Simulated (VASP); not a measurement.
Level of theory: PBE GGA, VASP's PBE PAW potentials (set 64) (plane waves; VASP).

The input files of a VASP run:

### KPOINTS
```
Automatic mesh
0
Gamma
4 4 1
0 0 0
```

### POSCAR
```
Ge on Ti
1
    8.0016200000     0.0000000000     0.0000000000
   -4.0008100000     6.9296060000     0.0000000000
    0.0000000000     0.0000000000    31.5699580000
Ti Ge
28 24
Direct
  0.2330834760   0.0436227779   0.2415907098
  0.2327322845   0.0303427730   0.3850870466
  0.1876318854   0.2308958130   0.3093809095
  0.1720985312   0.2386886398   0.4557208777
  0.3827238873   0.4866721689   0.2475540301
  0.3902725017   0.4468379827   0.3826126590
  0.3333330000   0.6666670000   0.3174080439
  0.3333330000   0.6666670000   0.4363429849
  0.5133278311   0.8960517183   0.2475540301
  0.5531620173   0.9434345189   0.3826126590
  0.4649368561   0.1019213236   0.3088558570
  0.4835094960   0.1126430144   0.4534307210
  0.6666670000   0.3333330000   0.2437284305
  0.6666670000   0.3333330000   0.3818353494
  0.6369844676   0.5350631439   0.3088558570
  0.6291335184   0.5164905040   0.4534307210
  0.8105393019   0.7669165240   0.2415907098
  0.7976104886   0.7672677155   0.3850870466
  0.7691041870   0.9567360724   0.3093809095
  0.7613113602   0.9334098914   0.4557208777
  0.9563772221   0.1894606981   0.2415907098
  0.9696572270   0.2023895114   0.3850870466
  0.8980786764   0.3630155324   0.3088558570
  0.8873569856   0.3708664816   0.4534307210
  0.1039482817   0.6172761127   0.2475540301
  0.0565654811   0.6097274983   0.3826126590
  0.0432639276   0.8123681146   0.3093809095
  0.0665901086   0.8279014688   0.4557208777
  0.6666670000   0.3333330000   0.5411297896
  0.3082211197   0.1414475533   0.5228840621
  0.5064801871   0.4992787834   0.6622821126
  0.6666670000   0.3333330000   0.6279428597
  0.3202239272   0.1610739377   0.7797570458
  0.5147759661   0.4873022758   0.7433569381
  0.6544708181   0.8395268591   0.5566071282
  0.3333330000   0.6666670000   0.5166079795
  0.5007212166   0.0072014037   0.6622821126
  0.6643188417   0.8360062216   0.6359068954
  0.3333330000   0.6666670000   0.7470481448
  0.5126977242   0.0274736903   0.7433569381
  0.1850570411   0.3455291819   0.5566071282
  0.8585524467   0.1667745664   0.5228840621
  0.9927985963   0.4935198129   0.6622821126
  0.1716883799   0.3356811583   0.6359068954
  0.8389260623   0.1591509896   0.7797570458
  0.9725263097   0.4852240339   0.7433569381
  0.1604731409   0.8149429589   0.5566071282
  0.8332254336   0.6917788803   0.5228840621
  0.0000000000   1.0000000000   0.6618615385
  0.1639937784   0.8283116201   0.6359068954
  0.8408490104   0.6797760728   0.7797570458
  0.0000000000   1.0000000000   0.7405959011
```

### INCAR
```
ALGO = Normal
DIPOL = 0.5 0.5 0.5
EDIFF = 1E-6
ENCUT = 350
GGA = PE
IDIPOL = 3
ISMEAR = 1
LASPH = T
LCHARG = F
LDIPOL = T
LMAXMIX = 4
LORBIT = 11
LREAL = Auto
LVHAR = T
LWAVE = F
NELM = 100
NELMIN = 4
PREC = Normal
SIGMA = 0.1
SYMPREC = 1E-4
SYSTEM = Ge on Ti
```

POTCAR, in this order: Ti Ge (PBE.64 set). Program: vasp_std. Read from the step before: WAVECAR.

The resulting files:

**OSZICAR**
```
       N       E                     dE             d eps       ncg     rms          rms(c)
DAV:   1    -0.313055688482E+03   -0.31306E+03   -0.10455E-01  1920   0.777E-01    0.918E-01
DAV:   2    -0.329400741887E+03   -0.16345E+02   -0.29632E+01  1968   0.192E+01    0.181E+01
DAV:   3    -0.313919128032E+03    0.15482E+02   -0.17283E+01  1896   0.129E+01    0.372E+00
DAV:   4    -0.312979166085E+03    0.93996E+00   -0.51282E+00  1872   0.506E+00    0.139E+00
DAV:   5    -0.313016788747E+03   -0.37623E-01   -0.82585E-01  1424   0.194E+00    0.375E-01
DAV:   6    -0.313017644240E+03   -0.85549E-03   -0.94383E-02  1704   0.664E-01    0.278E-01
DAV:   7    -0.313017062873E+03    0.58137E-03   -0.21167E-02  1520   0.329E-01    0.178E-01
DAV:   8    -0.313016746337E+03    0.31654E-03   -0.44274E-03  1584   0.165E-01    0.109E-01
DAV:   9    -0.313016699543E+03    0.46794E-04   -0.16763E-03  1528   0.101E-01    0.837E-02
DAV:  10    -0.313016665564E+03    0.33979E-04   -0.85931E-04  1584   0.738E-02    0.616E-02
DAV:  11    -0.313016655953E+03    0.96109E-05   -0.84055E-04  1504   0.707E-02    0.686E-02
DAV:  12    -0.313016592339E+03    0.63615E-04   -0.38526E-04  1488   0.467E-02    0.262E-02
DAV:  13    -0.313016588400E+03    0.39386E-05   -0.95129E-05  1512   0.229E-02    0.189E-02
DAV:  14    -0.313016582360E+03    0.60396E-05   -0.31705E-05  1464   0.141E-02    0.921E-03
DAV:  15    -0.313016582297E+03    0.63846E-07   -0.15204E-05  1432   0.932E-03    0.917E-03
DAV:  16    -0.313016581167E+03    0.11300E-05   -0.82387E-06  1264   0.719E-03    0.362E-03
DAV:  17    -0.313016581762E+03   -0.59575E-06   -0.37358E-06  1016   0.478E-03
   1 F= -.31301658E+03 E0= -.31301773E+03  d E =0.345398E-02
```

### OUTCAR
```
------------------------ aborting loop because EDIFF is reached ----------------------------------------
  FORCE on cell =-STRESS in cart. coord.  units (eV):
  Direction    XX          YY          ZZ          XY          YZ          ZX
  --------------------------------------------------------------------------------------
  Total      -17.4583195    -17.4583185     -0.9011178      0.0000005      0.0000000     -0.0000000
  in kB      -15.9791086    -15.9791077     -0.8247678      0.0000004      0.0000000     -0.0000000
  external PRESSURE =     -10.9276614 kB  Pullay stress =       0.0000000 kB
  volume of cell :     1750.49
      direct lattice vectors                 reciprocal lattice vectors
     8.001620000  0.000000000  0.000000000     0.124974693  0.072154174  0.000000000
    -4.000810000  6.929606000  0.000000000     0.000000000  0.144308349  0.000000000
     0.000000000  0.000000000 31.569958000     0.000000000  0.000000000  0.031675684
 POSITION                                       TOTAL-FORCE (eV/Angst)
 -----------------------------------------------------------------------------------
      1.69052      0.30229      7.62701         0.001485     -0.008598     -0.003425
      1.74084      0.21026     12.15718         0.005348      0.008711      0.007442
      0.57759      1.60002      9.76714         0.003059     -0.002866     -0.001503
      0.42212      1.65402     14.38709        -0.014212     -0.000208      0.022737
      1.11533      3.37245      7.81527        -0.009104      0.003424     -0.011266
      1.33510      3.09641     12.07907        -0.005995     -0.009498     -0.004360
     -0.00000      4.61974     10.02056        -0.000000     -0.000000      0.007203
     -0.00000      4.61974     13.77533        -0.000000     -0.000000      0.005943
      0.52252      6.20929      7.81527         0.001587     -0.009596     -0.011266
      0.65169      6.53763     12.07907         0.011223     -0.000443     -0.004360
      3.31248      0.70627      9.75057        -0.006082      0.013902     -0.004667
      3.41820      0.78057     14.31479         0.011179     -0.000429      0.013314
      4.00081      2.30987      7.69450        -0.000000     -0.000000     -0.017341
      4.00081      2.30987     12.05453        -0.000000     -0.000000      0.002255
      2.95622      3.70778      9.75057         0.015080     -0.001684     -0.004667
      2.96771      3.57908     14.31479        -0.005961     -0.009467      0.013314
      3.41734      5.31443      7.62701        -0.008189      0.003013     -0.003425
      3.31248      5.31686     12.15718         0.004870     -0.008987      0.007442
      2.32636      6.62980      9.76714         0.000952      0.004082     -0.001503
      2.35733      6.46816     14.38709         0.007286     -0.012204      0.022737
      6.89457      1.31289      7.62701         0.006704      0.005585     -0.003425
      6.94911      1.40248     12.15718        -0.010218      0.000276      0.007442
      5.73373      2.51555      9.75057        -0.008998     -0.012218     -0.004667
      5.61653      2.56996     14.31479        -0.005218      0.009896      0.013314
     -1.63785      4.27748      7.81527         0.007517      0.006172     -0.011266
     -1.98679      4.22517     12.07907        -0.005228      0.009941     -0.004360
     -2.90395      5.62939      9.76714        -0.004011     -0.001217     -0.001503
     -2.77945      5.73703     14.38709         0.006926      0.012412      0.022737
      4.00081      2.30987     17.08344        -0.000000     -0.000000      0.009454
      1.90036      0.98018     16.50743        -0.006292     -0.010761      0.016430
      2.05514      3.45981     20.90822         0.004432     -0.001982     -0.005340
      4.00081      2.30987     19.82413         0.000000     -0.000000     -0.015016
      1.91788      1.11618     24.61690         0.001098      0.005166     -0.014838
      2.16944      3.37681     23.46775        -0.001296      0.001568     -0.024199
      1.87804      5.81759     17.57206        -0.009541     -0.004509      0.005463
     -0.00000      4.61974     16.30929        -0.000000     -0.000000      0.011015
      3.97777      0.04990     20.90822        -0.000500      0.004829     -0.005340
      1.97092      5.79319     20.07555         0.001133      0.003324      0.012368
     -0.00000      4.61974     23.58428        -0.000000     -0.000000      0.005707
      3.99250      0.19038     23.46775        -0.000710     -0.001907     -0.024199
      0.09836      2.39438     17.57206         0.000865      0.010517      0.005463
      6.20258      1.15568     16.50743         0.012465     -0.000068      0.016430
      5.96952      3.41990     20.90822        -0.003932     -0.002848     -0.005340
      0.03079      2.32614     20.07555         0.002312     -0.002643      0.012368
      6.07603      1.10285     24.61690        -0.005023     -0.001633     -0.014838
      5.84050      3.36241     23.46775         0.002006      0.000338     -0.024199
     -1.97639      5.64723     17.57206         0.008675     -0.006008      0.005463
      3.89948      4.79376     16.50743        -0.006173      0.010829      0.016430
      0.00000      0.00000     20.89494        -0.000000     -0.000000     -0.022166
     -2.00170      5.73987     20.07555        -0.003445     -0.000680      0.012368
      4.00850      4.71058     24.61690         0.003925     -0.003534     -0.014838
      0.00000      0.00000     23.38058        -0.000000     -0.000000     -0.011515
 -----------------------------------------------------------------------------------
    total drift:                               -0.000188      0.000107      0.033012
  FREE ENERGIE OF THE ION-ELECTRON SYSTEM (eV)
  ---------------------------------------------------
  free  energy   TOTEN  =      -313.0165817623 eV

  energy  without entropy=     -313.0200357426  energy(sigma->0) =     -313.01773309

 total charge

# of ion       s       p       d       tot
------------------------------------------
    1        0.544   0.413   2.339   3.295
    2        0.530   0.595   2.323   3.448
    3        0.552   0.604   2.378   3.533
    4        0.489   0.510   2.333   3.331
    5        0.544   0.433   2.353   3.330
    6        0.542   0.565   2.397   3.504
    7        0.519   0.579   2.316   3.414
    8        0.495   0.563   2.438   3.496
    9        0.544   0.433   2.353   3.330
   10        0.542   0.565   2.397   3.504
   11        0.548   0.602   2.392   3.541
   12        0.504   0.511   2.369   3.384
   13        0.540   0.408   2.337   3.285
   14        0.566   0.629   2.394   3.588
   15        0.548   0.602   2.392   3.541
   16        0.504   0.511   2.369   3.384
   17        0.544   0.413   2.339   3.295
   18        0.530   0.595   2.323   3.448
   19        0.552   0.604   2.378   3.533
   20        0.489   0.510   2.333   3.331
   21        0.544   0.413   2.339   3.295
   22        0.530   0.595   2.323   3.448
   23        0.548   0.602   2.392   3.541
   24        0.504   0.511   2.369   3.384
   25        0.544   0.433   2.353   3.330
   26        0.542   0.565   2.397   3.504
   27        0.552   0.604   2.378   3.533
   28        0.489   0.510   2.333   3.331
   29        1.164   1.097   0.054   2.315
   30        1.138   1.244   0.058   2.440
   31        1.154   1.174   0.055   2.384
   32        1.180   1.099   0.049   2.328
...
```
(Selected blocks of OUTCAR.)

The cell is a stack of two materials on one in-plane lattice.
